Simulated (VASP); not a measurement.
Method: PBEsol GGA, VASP's PBE PAW potentials (set 64) (plane waves; VASP).

VASP ran on this input.

### INCAR
```
! general
SYSTEM  = BBi
PREC    = Accurate
ENCUT   = 520
LREAL   = .False.
LASPH   = .True.
ICHARG  = 11

! electronic loop
EDIFF   = 1E-7
NELM    = 100
ALGO    = Normal
LMAXMIX = 4

! smearing
ISMEAR  = 0
SIGMA   = 0.05

! functional
GGA     = PS

! output
LWAVE   = .False.
LCHARG  = .False.
LORBIT  = 11
```

KPOINTS:
```
k-points along high-symmetry lines
15
Line-mode
Reciprocal
  0.000000   0.000000   0.000000 ! GAMMA
  0.500000   0.000000   0.500000 ! X

  0.500000   0.000000   0.500000 ! X
  0.625000   0.250000   0.625000 ! U

  0.375000   0.375000   0.750000 ! K
  0.000000   0.000000   0.000000 ! GAMMA

  0.000000   0.000000   0.000000 ! GAMMA
  0.500000   0.500000   0.500000 ! L

  0.500000   0.500000   0.500000 ! L
  0.500000   0.250000   0.750000 ! W

  0.500000   0.250000   0.750000 ! W
  0.500000   0.000000   0.500000 ! X
```

**POSCAR**
```
BBi
1
    0.0000000000     2.6038244954     2.6038244954
    2.6038244954     0.0000000000     2.6038244954
    2.6038244954     2.6038244954     0.0000000000
B Bi
1 1
Direct
  0.0000000000   0.0000000000   0.0000000000
  0.5000000000   0.5000000000   0.5000000000
```

POTCAR, in this order: B Bi_d (PBE.64 set). Program: vasp_std. Read from the step before: CHGCAR.

The resulting files:

### OSZICAR
```
       N       E                     dE             d eps       ncg     rms          rms(c)
DAV:   1     0.128609445614E+03    0.12861E+03   -0.10375E+04  2355   0.172E+03
DAV:   2    -0.903428263497E+00   -0.12951E+03   -0.12603E+03  2475   0.377E+02
DAV:   3    -0.872101503777E+01   -0.78176E+01   -0.76312E+01  2955   0.949E+01
DAV:   4    -0.889840265835E+01   -0.17739E+00   -0.17660E+00  3102   0.152E+01
DAV:   5    -0.890221937704E+01   -0.38167E-02   -0.38161E-02  3027   0.189E+00
DAV:   6    -0.890240139031E+01   -0.18201E-03   -0.18201E-03  3300   0.331E-01
DAV:   7    -0.890240268814E+01   -0.12978E-05   -0.12971E-05  3095   0.281E-02
DAV:   8    -0.890240270775E+01   -0.19612E-07   -0.20317E-07  2448   0.387E-03
   1 F= -.89024027E+01 E0= -.89015358E+01  d E =-.173380E-02
```

### OUTCAR
```
 val. band max:        8.4577445290   @ k =   0.1429   0.1429   0.1429

 cond. band min:       8.5013090817   @ k =   0.3214   0.3214   0.6429



 k-point     1 :       0.0000    0.0000    0.0000
  band No.  band energies     occupation
      1     -14.3026      2.00000
      2     -14.3026      2.00000
      3     -14.3026      2.00000
      4     -14.2685      2.00000
      5     -14.2685      2.00000
      6      -5.9755      2.00000
      7       8.3798      1.99480
      8       8.3798      1.99480
      9       8.3798      1.99480
     10       8.9001      0.00000
     11      15.2434      0.00000
     12      15.2434      0.00000
     13      15.2434      0.00000

 k-point     2 :       0.0357    0.0000    0.0357
  band No.  band energies     occupation
      1     -14.3032      2.00000
      2     -14.3012      2.00000
      3     -14.3012      2.00000
      4     -14.2697      2.00000
      5     -14.2679      2.00000
      6      -5.9483      2.00000
      7       7.9464      2.00000
      8       8.3296      1.99997
      9       8.3296      1.99997
     10       9.3698      0.00000
     11      14.9126      0.00000
     12      15.2011      0.00000
     13      15.2011      0.00000

 k-point     3 :       0.0714    0.0000    0.0714
  band No.  band energies     occupation
      1     -14.3051      2.00000
      2     -14.2970      2.00000
      3     -14.2970      2.00000
      4     -14.2733      2.00000
      5     -14.2661      2.00000
      6      -5.8666      2.00000
      7       7.3702      2.00000
      8       8.1849      2.00000
      9       8.1849      2.00000
     10      10.0408      0.00000
     11      14.1118      0.00000
     12      15.1265      0.00000
     13      15.1273      0.00000

 k-point     4 :       0.1071    0.0000    0.1071
  band No.  band energies     occupation
      1     -14.3082      2.00000
      2     -14.2902      2.00000
      3     -14.2902      2.00000
      4     -14.2790      2.00000
...
```

The bands are those of a metal: band 10 is empty at Γ but filled further along the line to X. The "val. band max" and "cond. band min" lines therefore don't mark a band gap. The density is held fixed in this step, so its total energy and stress have no physical meaning. Unless said otherwise, spin-orbit coupling is left out, though it shifts the bands of the heavy elements here.

The structure was generated: BBi was put into the rock salt type (Fm-3m), which need not be its known phase. It was relaxed first, which changed the volume by +12 %.
